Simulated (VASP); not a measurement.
VASP runs on LaPt2 (space group Fd-3m) share one base input (PBEsol GGA, plane waves, VASP's PBE PAW potentials (set 64)) and change the settings named in each case.

**INCAR**
```
LWAVE=.FALSE.
LCHARG=.FALSE.
LASPH=.TRUE.   ! aspherical one-centre terms
NELM=100
SIGMA=0.2   ! width (eV)
LMAXMIX=6   ! l cut-off of mixed one-centre charges
GGA=PS
ISIF=2
ENCUT=300   ! plane-wave cut-off (eV)
ALGO=Normal   ! blocked Davidson
ISMEAR=0
SYSTEM=LaPt2
EDIFF=1E-6
LREAL=.FALSE.
PREC=Accurate
```

**KPOINTS**
```
Regular mesh
0
gamma
7 7 7
```

### POSCAR
```
LaPt2
1
    0.0000000000     3.9163080000     3.9163080000
    3.9163080000     0.0000000000     3.9163080000
    3.9163080000     3.9163080000     0.0000000000
La Pt
2 4
Direct
  0.5000000000   0.5000000000   0.5000000000
  0.7500000000   0.7500000000   0.7500000000
  0.1250000000   0.1250000000   0.1250000000
  0.6250000000   0.1250000000   0.1250000000
  0.1250000000   0.1250000000   0.6250000000
  0.1250000000   0.6250000000   0.1250000000
```

POTCAR, in this order: La Pt (PBE.64 set). Program: vasp_std.

```json
[
 {"change": "base run", "E(σ→0) (eV/atom)": "-7.4969", "pressure (GPa)": "-5.60", "−TS (eV)": "-0.0438"},
 {"change": "GGA removed, POTCAR La Pt (LDA.64 set)", "E(σ→0) (eV/atom)": "-7.9319", "pressure (GPa)": "…", "−TS (eV)": "…"},
 {"change": "GGA_COMPAT = .FALSE., LNONCOLLINEAR = .TRUE., LSORBIT = .TRUE., MAGMOM = 0.0 0.0 0.0 0.0 0.0 0.0 0.0 0.0 0.0 0.0 0.0 0.0 0.0 0.0 0.0 0.0 0.0 0.0, program vasp_ncl", "E(σ→0) (eV/atom)": "-7.8284", "pressure (GPa)": "…", "−TS (eV)": "…"},
 {"change": "KPOINTS 1×1×1 Γ-centred mesh", "E(σ→0) (eV/atom)": "-5.3084", "pressure (GPa)": "8.76", "−TS (eV)": "-0.5614"}
]
```

Q: Fill in the missing entries.

A: 
- GGA removed, POTCAR La Pt (LDA.64 set), pressure (GPa): -8.50
- GGA removed, POTCAR La Pt (LDA.64 set), −TS (eV): -0.0454
- GGA_COMPAT = .FALSE., LNONCOLLINEAR = .TRUE., LSORBIT = .TRUE., MAGMOM = 0.0 0.0 0.0 0.0 0.0 0.0 0.0 0.0 0.0 0.0 0.0 0.0 0.0 0.0 0.0 0.0 0.0 0.0, program vasp_ncl, pressure (GPa): -5.79
- GGA_COMPAT = .FALSE., LNONCOLLINEAR = .TRUE., LSORBIT = .TRUE., MAGMOM = 0.0 0.0 0.0 0.0 0.0 0.0 0.0 0.0 0.0 0.0 0.0 0.0 0.0 0.0 0.0 0.0 0.0 0.0, program vasp_ncl, −TS (eV): -0.0464

Energies of different potentials or functionals have different zeros.  Unless said otherwise, spin-orbit coupling is left out, though it shifts the bands of the heavy elements here. At 300 eV the pressure can carry a Pulay error.

Left out are runs that ran out of time, are held back, or changed the cell or the kind of run, fixed moments of cells without a moment, rows past the twelfth, gaps on odd meshes, pressures of charged cells and columns that move by less than the noise.

The structure comes from a computed database's LaPt2 entry; how it stands against other phases isn't given here. The cell was not relaxed at this level, its lattice was scaled by up to 2.5 %.
